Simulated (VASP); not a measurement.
# Mo20Se: core-level shifts, part 2 of 3

Aim: how the core levels of Mo20Se differ from atom to atom, with and without the screening of the hole.

VASP 6.6.1, plane waves and PAW; the level of theory is named at each step.

So far: Set-up; Relaxation.

## (2) Relaxation (continued)

Level of this step: PBE, no spin polarisation; plane waves and PAW (Se, Mo_sv) (VASP).

Relaxation path (22 of 27):

```
step  energy less that of the first step (eV)  largest force (eV/Å)
   1                                   0.0000                1.3041
   2                                  -0.2470                1.2595
   3                                  -0.3178                1.1769
   5                                  -0.3488                1.1858
   6                                  -0.3641                1.1814
   7                                  -0.3789                1.1875
   8                                  -0.3826                1.1919
  10                                  -0.3879                1.1836
  11                                  -0.3901                1.1775
  12                                  -0.3961                1.1742
  13                                  -0.4095                1.1611
  15                                  -0.4114                1.1790
  16                                  -0.4144                1.1889
  17                                  -0.4229                1.2271
  18                                  -0.4327                1.3088
  20                                  -0.4524                1.4087
  21                                  -0.4531                1.5162
  22                                  -0.4549                1.4722
  23                                  -0.4571                1.4797
  25                                  -0.4584                1.4722
  26                                  -0.4593                1.4348
  27                                  -0.4597                1.4332
```

The atoms that moved most (Å):

```
atom      dx      dy      dz  length
 Se1  -0.006   0.000  -0.400   0.400
 Mo3   0.085  -0.091  -0.082   0.149
 Mo5   0.085   0.091  -0.082   0.149
 Mo2  -0.088  -0.082  -0.083   0.147
 Mo4  -0.088   0.082  -0.083   0.147
 Mo9   0.000   0.000  -0.032   0.032
 Mo6   0.000   0.000   0.028   0.028
 Mo8  -0.001   0.000   0.026   0.026
```

Final coordinates:

```cif
data_structure
_symmetry_space_group_name_H-M 'P 1'
_symmetry_Int_Tables_number 1
_cell_length_a 6.3200
_cell_length_b 6.3200
_cell_length_c 22.8700
_cell_angle_alpha 90.000
_cell_angle_beta 90.000
_cell_angle_gamma 90.000
_cell_volume 913.48
loop_
_atom_site_label
_atom_site_type_symbol
_atom_site_fract_x
_atom_site_fract_y
_atom_site_fract_z
_atom_site_occupancy
Se1 Se 0.25030 0.25000 0.65458 1
Mo2 Mo 0.98605 0.98695 0.60064 1
Mo3 Mo 0.51351 0.98559 0.60071 1
Mo4 Mo 0.98605 0.51305 0.60064 1
Mo5 Mo 0.51351 0.51441 0.60071 1
Mo6 Mo 0.24999 0.25000 0.53642 1
Mo7 Mo 0.75003 0.25000 0.53633 1
Mo8 Mo 0.24987 0.75000 0.53633 1
Mo9 Mo 0.75007 0.75000 0.53382 1
Mo10 Mo 0.00000 0.00000 0.46611 1
Mo11 Mo 0.50000 0.00000 0.46611 1
Mo12 Mo 0.00000 0.50000 0.46611 1
Mo13 Mo 0.50000 0.50000 0.46611 1
Mo14 Mo 0.25000 0.25000 0.39703 1
Mo15 Mo 0.75000 0.25000 0.39703 1
Mo16 Mo 0.25000 0.75000 0.39703 1
Mo17 Mo 0.75000 0.75000 0.39703 1
Mo18 Mo 0.00000 0.00000 0.32794 1
Mo19 Mo 0.50000 0.00000 0.32794 1
Mo20 Mo 0.00000 0.50000 0.32794 1
Mo21 Mo 0.50000 0.50000 0.32794 1
```

This step gave:

```
free energy (TOTEN)     : -208.6514 eV
energy at zero smearing : -208.5806 eV
Fermi energy            : 1.974 eV
```

The forces on the free atoms are under 0.05 eV/Å, while the fixed ones keep up to 1.4 eV/Å.

## (3) Initial state

The cell without a hole gives, with ICORELEVEL = 1, the Kohn-Sham core levels of the initial state.

File INCAR:

```
SYSTEM = Mo20Se
PREC = Normal
ENCUT = 330
EDIFF = 1E-05
NELM = 120
ISMEAR = 0
SIGMA = 0.1
LREAL = Auto
ALGO = Fast
GGA = PE
NBANDS = 177
LASPH = .TRUE.
LORBIT = 11
LWAVE = .FALSE.
LCHARG = .FALSE.
NCORE = 8
ICORELEVEL = 1
ISIF = 0
LVHAR = .TRUE.
```

File POSCAR:

```
Mo20Se
1.0
    6.3200000000      0.0000000000      0.0000000000
    0.0000000000      6.3200000000      0.0000000000
    0.0000000000      0.0000000000     22.8700000000
Se Mo
1 20
Direct
    0.2503049297      0.2500000000      0.6545833953
    0.9860543503      0.9869482495      0.6006397458
    0.5135059174      0.9855879236      0.6007136275
    0.9860543503      0.5130517505      0.6006397458
    0.5135059174      0.5144120764      0.6007136275
    0.2499882951      0.2500000000      0.5364169186
    0.7500281223      0.2500000000      0.5363275838
    0.2498689584      0.7500000000      0.5363271930
    0.7500734511      0.7500000000      0.5338182031
    0.0000000000      0.0000000000      0.4661128120
    0.5000000000      0.0000000000      0.4661128120
    0.0000000000      0.5000000000      0.4661128120
    0.5000000000      0.5000000000      0.4661128120
    0.2500000000      0.2500000000      0.3970266720
    0.7500000000      0.2500000000      0.3970266720
    0.2500000000      0.7500000000      0.3970266720
    0.7500000000      0.7500000000      0.3970266720
    0.0000000000      0.0000000000      0.3279405330
    0.5000000000      0.0000000000      0.3279405330
    0.0000000000      0.5000000000      0.3279405330
    0.5000000000      0.5000000000      0.3279405330
```

File KPOINTS:

```
Automatic mesh
0
Gamma
3 3 1
0 0 0
```

The projector-augmented-wave data sets are Se and Mo_sv (PBE family, release 64).

Launch:

```
$ mpirun -np 8 vasp_std
```

The log of the run:

```text
[banner, memory and clock lines left out]
running    8 mpi-ranks, on    1 nodes
 distrk:  each k-point on    8 cores,    1 groups
 distr:  one band on    8 cores,    1 groups

 POSCAR found type information on POSCAR SeMo
 POSCAR found :  2 types and      21 ions
 [... a notice as in an earlier step ...]

 LDA part: xc-table for (Slater+PW92), standard interpolation
 POSCAR, INCAR and KPOINTS ok, starting setup
 FFT: planning ... GRIDC
 FFT: planning ... GRID_SOFT
 FFT: planning ... GRID
 WAVECAR not read
 entering main loop
       N       E                     dE             d eps       ncg     rms          rms(c)
DAV:   1     0.214601594520E+04    0.21460E+04   -0.15673E+05  2024   0.105E+03
DAV:   2    -0.132947768394E+03   -0.22790E+04   -0.22040E+04  1663   0.366E+02
DAV:   3    -0.223746790764E+03   -0.90799E+02   -0.86678E+02  1840   0.586E+01
DAV:   4    -0.228125161306E+03   -0.43784E+01   -0.42575E+01  1888   0.912E+00
DAV:   5    -0.228304093480E+03   -0.17893E+00   -0.17711E+00  1904   0.158E+00    0.559E+01
RMM:   6    -0.237402943437E+03   -0.90988E+01   -0.15463E+02  1921   0.182E+01    0.321E+01
RMM:   7    -0.280343798934E+03   -0.42941E+02   -0.63845E+01  1804   0.143E+01    0.417E+01
RMM:   8    -0.248900281714E+03    0.31444E+02   -0.56937E+01  1957   0.106E+01    0.319E+01
RMM:   9    -0.210612886180E+03    0.38287E+02   -0.22880E+01  1835   0.787E+00    0.121E+01
RMM:  10    -0.208898379051E+03    0.17145E+01   -0.68125E+00  1943   0.379E+00    0.634E+00
RMM:  11    -0.208941049491E+03   -0.42670E-01   -0.19057E+00  2123   0.141E+00    0.570E+00
RMM:  12    -0.208953109953E+03   -0.12060E-01   -0.33179E-01  1894   0.975E-01    0.503E+00
RMM:  13    -0.208947654732E+03    0.54552E-02   -0.65165E-01  2048   0.156E+00    0.400E+00
RMM:  14    -0.208680459569E+03    0.26720E+00   -0.54711E-01  2052   0.124E+00    0.196E+00
RMM:  15    -0.208657895902E+03    0.22564E-01   -0.24262E-01  2111   0.575E-01    0.132E+00
RMM:  16    -0.208647023288E+03    0.10873E-01   -0.97718E-02  2106   0.385E-01    0.721E-01
RMM:  17    -0.208647480922E+03   -0.45763E-03   -0.27052E-02  2017   0.239E-01    0.489E-01
RMM:  18    -0.208649580042E+03   -0.20991E-02   -0.12610E-02  1956   0.169E-01    0.369E-01
RMM:  19    -0.208649076069E+03    0.50397E-03   -0.68033E-03  2021   0.120E-01    0.176E-01
RMM:  20    -0.208649797170E+03   -0.72110E-03   -0.50456E-03  2084   0.825E-02    0.718E-02
RMM:  21    -0.208650334626E+03   -0.53746E-03   -0.14044E-03  1959   0.451E-02    0.413E-02
RMM:  22    -0.208650677536E+03   -0.34291E-03   -0.78024E-04  1712   0.308E-02    0.558E-02
RMM:  23    -0.208650940514E+03   -0.26298E-03   -0.35828E-04  1640   0.210E-02    0.561E-02
RMM:  24    -0.208651097459E+03   -0.15695E-03   -0.12453E-04  1478   0.143E-02    0.242E-02
RMM:  25    -0.208651212674E+03   -0.11521E-03   -0.88988E-05  1517   0.106E-02    0.711E-03
RMM:  26    -0.208651279517E+03   -0.66843E-04   -0.31116E-05  1224   0.571E-03    0.911E-03
RMM:  27    -0.208651320333E+03   -0.40816E-04   -0.10764E-05   914   0.341E-03    0.624E-03
RMM:  28    -0.208651347234E+03   -0.26901E-04   -0.89608E-06  1052   0.327E-03    0.223E-03
RMM:  29    -0.208651364585E+03   -0.17351E-04   -0.38305E-06   699   0.192E-03    0.139E-03
RMM:  30    -0.208651379134E+03   -0.14549E-04   -0.39414E-06   813   0.228E-03    0.152E-03
RMM:  31    -0.208651388593E+03   -0.94590E-05   -0.16994E-06   686   0.195E-03
   1 F= -.20865139E+03 E0= -.20858063E+03  d E =-.141520E+00
```

It took 37 s on 8 MPI ranks of Intel Xeon Platinum 8559C (Emerald Rapids), shared host; peak memory 1.2 GiB.

OUTCAR, selected parts (step 3):

```text
 Found      4 irreducible k-points:

   NELECT =     286.0000    total number of electrons

 the core state eigenenergies are
   1-  1s -12496.6844  2s  -1600.1696  2p  -1406.5207  3s   -206.8583  3p   -146.3290
       3d    -46.5110
   2-  1s -19814.0163  2s  -2794.0830  2p  -2497.0943  3s   -471.2845  3p   -373.9915
       3d   -215.8079
   3-  1s -19814.0191  2s  -2794.0859  2p  -2497.0972  3s   -471.2871  3p   -373.9941
       3d   -215.8106
   4-  1s -19814.0163  2s  -2794.0830  2p  -2497.0943  3s   -471.2845  3p   -373.9915
       3d   -215.8079
   5-  1s -19814.0191  2s  -2794.0859  2p  -2497.0972  3s   -471.2871  3p   -373.9941
       3d   -215.8106
   6-  1s -19814.1065  2s  -2794.2597  2p  -2497.2633  3s   -471.4612  3p   -374.1683
       3d   -215.9897
   7-  1s -19814.0079  2s  -2794.1877  2p  -2497.1890  3s   -471.3951  3p   -374.1023
       3d   -215.9247
   8-  1s -19814.0078  2s  -2794.1877  2p  -2497.1890  3s   -471.3951  3p   -374.1023
       3d   -215.9247
   9-  1s -19813.7762  2s  -2793.9622  2p  -2496.9620  3s   -471.2051  3p   -373.9125
       3d   -215.7323
  10-  1s -19814.2031  2s  -2794.3779  2p  -2497.3798  3s   -471.5768  3p   -374.2839
       3d   -216.1068
  11-  1s -19814.2041  2s  -2794.3788  2p  -2497.3808  3s   -471.5775  3p   -374.2847
       3d   -216.1076
  12-  1s -19814.2031  2s  -2794.3779  2p  -2497.3798  3s   -471.5768  3p   -374.2839
       3d   -216.1068
  13-  1s -19814.2041  2s  -2794.3788  2p  -2497.3808  3s   -471.5775  3p   -374.2847
       3d   -216.1076
  14-  1s -19814.0651  2s  -2794.2371  2p  -2497.2396  3s   -471.4280  3p   -374.1351
       3d   -215.9585
  15-  1s -19814.0392  2s  -2794.2045  2p  -2497.2075  3s   -471.3968  3p   -374.1039
       3d   -215.9268
  16-  1s -19814.0392  2s  -2794.2045  2p  -2497.2076  3s   -471.3968  3p   -374.1040
       3d   -215.9268
  17-  1s -19814.0279  2s  -2794.2008  2p  -2497.2031  3s   -471.3951  3p   -374.1022
       3d   -215.9253
  18-  1s -19814.1386  2s  -2794.1573  2p  -2497.1740  3s   -471.3267  3p   -374.0336
       3d   -215.8499
  19-  1s -19814.1400  2s  -2794.1588  2p  -2497.1754  3s   -471.3281  3p   -374.0350
       3d   -215.8513
  20-  1s -19814.1386  2s  -2794.1573  2p  -2497.1740  3s   -471.3267  3p   -374.0336
       3d   -215.8499
  21-  1s -19814.1400  2s  -2794.1588  2p  -2497.1754  3s   -471.3281  3p   -374.0350
       3d   -215.8513

 E-fermi :   1.9735

 k-point     1 :       0.0000    0.0000    0.0000
  band No.  band energies     occupation
    ...
    141       1.8194      1.97066
    142       1.8194      1.97064
    143       1.8619      1.88549
    144       1.9765      0.96579
    145       1.9767      0.96388
    146       2.0970      0.08063
    147       2.5241      0.00000
    148       2.5378      0.00000
    149       2.5379      0.00000
    150       2.8290      0.00000
    ...

 k-point     2 :       0.3333    0.0000    0.0000
  band No.  band energies     occupation
    ...
    138       1.3241      2.00000
    139       1.4906      2.00000
    140       1.7343      1.99928
    141       1.8712      1.85209
    142       2.0122      0.58434
    143       2.0926      0.09205
    144       2.1053      0.06240
    145       2.1433      0.01632
    146       2.3060      0.00000
    147       2.3368      0.00000
    ...

 POSITION                                       TOTAL-FORCE (eV/Angst)
 -----------------------------------------------------------------------------------
      1.58193      1.58000     14.97032         0.001535      0.000000      0.024855
      6.23186      6.23751     13.73663         0.004835      0.015617     -0.006290
      3.24536      6.22892     13.73832        -0.005973     -0.004971     -0.002557
      6.23186      3.24249     13.73663         0.004835     -0.015617     -0.006290
      3.24536      3.25108     13.73832        -0.005973      0.004971     -0.002557
      1.57993      1.58000     12.26785         0.001375      0.000000      0.022548
      4.74018      1.58000     12.26581         0.001002      0.000000      0.003642
      1.57917      4.74000     12.26580        -0.000402      0.000000      0.003418
      4.74046      4.74000     12.20842         0.001582      0.000000     -0.011850
      0.00000      0.00000     10.66000         0.000783      0.005927     -0.133140
      3.16000      0.00000     10.66000        -0.003834     -0.001358     -0.121332
      0.00000      3.16000     10.66000         0.000783     -0.005927     -0.133140
      3.16000      3.16000     10.66000        -0.003834      0.001358     -0.121332
      1.58000      1.58000      9.08000         0.004035      0.000000     -0.716108
      4.74000      1.58000      9.08000         0.003343      0.000000     -1.025228
      1.58000      4.74000      9.08000         0.001482      0.000000     -1.025119
      4.74000      4.74000      9.08000         0.004047      0.000000     -1.433242
      0.00000      0.00000      7.50000        -0.089763     -0.087925      1.173485
      3.16000      0.00000      7.50000         0.084953     -0.086637      1.168376
      0.00000      3.16000      7.50000        -0.089763      0.087925      1.173485
      3.16000      3.16000      7.50000         0.084953      0.086637      1.168376
 -----------------------------------------------------------------------------------
    total drift:                               -0.004910      0.000000      0.015334

  FREE ENERGIE OF THE ION-ELECTRON SYSTEM (eV)
  ---------------------------------------------------
  free  energy   TOTEN  =      -208.6513885933 eV

  energy  without entropy=     -208.5098689397  energy(sigma->0) =     -208.58062877

 total charge
# of ion       s       p       d       tot
------------------------------------------
    1        1.452   2.341   0.067   3.860
    2        2.344   6.116   3.933  12.393
    3        2.344   6.116   3.932  12.393
    4        2.344   6.116   3.933  12.393
    5        2.344   6.116   3.932  12.393
    6        2.351   6.190   3.913  12.454
    7        2.387   6.206   3.896  12.490
    8        2.387   6.206   3.896  12.490
    9        2.417   6.215   3.997  12.629
   10        2.374   6.202   3.873  12.449
   11        2.374   6.202   3.872  12.448
   12        2.374   6.202   3.873  12.449
   13        2.374   6.202   3.872  12.448
   14        2.379   6.197   3.868  12.444
   15        2.378   6.193   3.881  12.452
   16        2.378   6.193   3.881  12.452
   17        2.380   6.198   3.872  12.450
   18        2.339   6.068   3.884  12.291
   19        2.339   6.069   3.884  12.291
   20        2.339   6.068   3.884  12.291
   21        2.339   6.069   3.884  12.291
--------------------------------------------------
tot         48.737 125.483  78.028 252.248

[... 8 parts as in an earlier step ...]

[... 3 further parts left out ...]
```

These are scalar-relativistic Kohn-Sham levels of the ground state, with no core hole, so they are not binding energies.

The two shallowest core shells; atoms whose shallowest level rounds to another's at 0.01 eV are left out. Core levels, by row:

```
atom  shell  level below the Fermi level (eV)
 Se1     3p                             148.3
 Se1     3d                             48.48
 Mo2     3p                               376
 Mo2     3d                             217.8
 Mo6     3p                             376.1
 Mo6     3d                               218
 Mo7     3p                             376.1
 Mo7     3d                             217.9
 Mo9     3p                             375.9
 Mo9     3d                             217.7
Mo10     3p                             376.3
Mo10     3d                             218.1
Mo14     3p                             376.1
Mo14     3d                             217.9
Mo18     3p                               376
Mo18     3d                             217.8
```

(Part 2 of 3 ends here.)

[Lines on the potential files, build, host, timing and source positions are cut from VASP's logs without a mark.]

[Logs are printed without paths, hosts, clocks, repeated set-up lines and the standing remarks that a program may print on its own settings, such as how far it seeks lower states.]

[Hosts, paths, dates, database ids (printed as entryN), source tags and the programs' standing remarks are cut or masked in the printed files.]
